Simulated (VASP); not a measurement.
Consider the following.

```
AlNi3
1.0
    3.57000     0.00000     0.00000
    0.00000     3.57000     0.00000
    0.00000     0.00000     3.57000
Al Ni
1 3
Cartesian
  0.00000   0.00000   0.00000
  0.00000   1.78500   1.78500
  1.78500   0.00000   1.78500
  1.78500   1.78500   0.00000
```
Starting moments (μB, in the order of the record's atoms Al Ni Ni Ni): 0.0 0.5 0.5 0.5.

These are LDA (Ceperley-Alder, Perdew-Zunger), VASP's LDA PAW potentials (set 64) (plane waves; VASP) values and carry that method's errors. Numerical set-up: 300 eV cut-off, 7×7×7 Γ-centred mesh, Gaussian smearing of 0.10 eV, potentials Al Ni.

At this cut-off the stress carries a Pulay error, which pulls relaxed volumes low. Energy and stress use the plane-wave basis of the starting cell.

### Question
The ions, cell shape and volume are relaxed. What does this cell relax into?

### Answer

```
AlNi3
1.0
    3.48088     0.00000     0.00000
    0.00000     3.48088     0.00000
    0.00000     0.00000     3.48088
Al Ni
1 3
Cartesian
  0.00000   0.00000   0.00000
  0.00000   1.74044   1.74044
  1.74044   0.00000   1.74044
  1.74044   1.74044   0.00000
```
Space group Pm-3m (221), at a tolerance of 0.03 Å. The cell ends with 0.00 μB, on the sites 0.00 0.00 0.00 0.00 μB. Real Ni3Al is a weak itinerant ferromagnet. Its small moment is sensitive to volume, smearing and k-mesh, so this run doesn't settle whether LDA makes it non-magnetic.

### Question
How do energy and volume change from the first to the last step?

### Answer
The energy (σ→0) changes by -37.3 meV/atom and the volume by -7.3 %, in 4 ionic steps.

The structure is a typed Ni3Al crystal. This run relaxes it. Symmetry was kept, so distortions that lower it aren't found. The run is one of a series of settings (EDIFFG = -0.01, IBRION = 2, ISIF = 3, NSW = 50 against the base run), some of them coarse on purpose.
